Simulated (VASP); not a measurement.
Calculation: PBE GGA, VASP's PBE PAW potentials (set 64) (plane waves; VASP).

VASP input:

File KPOINTS:
```
Automatic
0
Gamma
7 7 2
```

INCAR:
```
# general
SYSTEM   =  Ru
PREC     =  Accurate
ENCUT    =  300
LREAL    =  .False.   # projection in real space or not
LASPH    =  .True.

# electronic loop
EDIFF    =  1E-6   # SCF stop (eV)
NELM     =  100
ALGO     =  Normal
LMAXMIX  =  4

# smearing
ISMEAR   =  -1
SIGMA    =  0.05   # width (eV)

# functional
GGA      =  PE

# ions
ISIF     =  2

# output
LWAVE    =  .False.
LCHARG   =  .False.
```

File POSCAR:
```
Ru
2.686080
  1.0000000000   0.0000000000   0.0000000000
 -0.5000000000   0.8660255838   0.0000000000
  0.0000000000   0.0000000000   3.2175069246
Ru
4
Cart
 -0.0071450000  -0.0176599937   0.0104536800
 -0.0149720000   0.0074460880   1.5853557519
  0.0133450000   0.6066526535   0.8002711923
  0.5087735000   0.2695859700   2.4301765451
```

POTCAR, in this order: Ru_pv (PBE.64 set). Program: vasp_std.

The resulting files:

File OSZICAR:
```
       N       E                     dE             d eps       ncg     rms          rms(c)
DAV:   1     0.484423754320E+03    0.48442E+03   -0.25628E+04  3580   0.127E+03
DAV:   2    -0.208659846807E+02   -0.50529E+03   -0.49513E+03  3639   0.455E+02
DAV:   3    -0.386257296550E+02   -0.17760E+02   -0.17241E+02  4124   0.813E+01
DAV:   4    -0.390590825971E+02   -0.43335E+00   -0.39085E+00  3857   0.951E+00
DAV:   5    -0.390668555244E+02   -0.77729E-02   -0.77661E-02  3864   0.140E+00    0.255E+01
DAV:   6    -0.367509483181E+02    0.23159E+01   -0.73707E+00  3550   0.203E+01    0.749E+00
DAV:   7    -0.374135961349E+02   -0.66265E+00   -0.81788E+00  4131   0.222E+01    0.846E+00
DAV:   8    -0.365275705220E+02    0.88603E+00   -0.55122E+00  4135   0.124E+01    0.134E+00
DAV:   9    -0.365285493321E+02   -0.97881E-03   -0.13377E-01  4097   0.256E+00    0.860E-01
DAV:  10    -0.365220837749E+02    0.64656E-02   -0.11118E-01  4095   0.265E+00    0.433E-01
DAV:  11    -0.365202537210E+02    0.18301E-02   -0.15444E-02  4202   0.991E-01    0.139E-01
DAV:  12    -0.365201793008E+02    0.74420E-04   -0.23357E-03  4105   0.384E-01    0.101E-01
DAV:  13    -0.365201103166E+02    0.68984E-04   -0.39921E-04  4088   0.174E-01    0.348E-02
DAV:  14    -0.365201118553E+02   -0.15387E-05   -0.26919E-05  3998   0.413E-02    0.119E-02
DAV:  15    -0.365201104394E+02    0.14160E-05   -0.18744E-06  2059   0.107E-02    0.240E-03
DAV:  16    -0.365201099595E+02    0.47987E-06   -0.27711E-07  1754   0.391E-03
   1 F= -.36520110E+02 E0= -.36497429E+02  d E =-.453614E-01
```

OUTCAR:
```
------------------------ aborting loop because EDIFF is reached ----------------------------------------
  FORCE on cell =-STRESS in cart. coord.  units (eV):
  Direction    XX          YY          ZZ          XY          YZ          ZX
  --------------------------------------------------------------------------------------
  Total        3.2187095      2.2801480      2.6642676      0.1225812     -0.0741836      0.1272447
  in kB       95.4960313     67.6498084     79.0462695      3.6368674     -2.2009552      3.7752273
  external PRESSURE =      80.7307031 kB  Pullay stress =       0.0000000 kB
  volume of cell :       54.00
      direct lattice vectors                 reciprocal lattice vectors
     2.686080000  0.000000000  0.000000000     0.372289731  0.214941532  0.000000000
    -1.343040000  2.326214000  0.000000000     0.000000000  0.429883063  0.000000000
     0.000000000  0.000000000  8.642481000     0.000000000  0.000000000  0.115707515
 POSITION                                       TOTAL-FORCE (eV/Angst)
 -----------------------------------------------------------------------------------
      1.32385      2.27878      0.02808         0.270869      0.297630     -0.531572
      2.64586      0.02000      4.25839         0.365245      0.105973      0.895249
      0.03585      1.62952      2.14959        -0.430107     -0.687880      0.325913
      1.36661      0.72413      6.52765        -0.206007      0.284276     -0.689590
 -----------------------------------------------------------------------------------
    total drift:                               -0.000342     -0.000064      0.000338
  FREE ENERGIE OF THE ION-ELECTRON SYSTEM (eV)
  ---------------------------------------------------
  free  energy   TOTEN  =       -36.5201099595 eV

  energy  without entropy=      -36.4747485720  energy(sigma->0) =      -36.49742927
```
(Selected blocks of OUTCAR.)

At this cut-off the stress carries a Pulay error, which pulls relaxed volumes low.

The structure was generated: Ru was put into an ordered model structure, which need not be its known phase. The cell was not relaxed at this level, atoms are displaced from their ideal sites. The k-mesh is coarse (spacing up to 0.39 per Å, 2π included), so the numbers may not be converged in it.
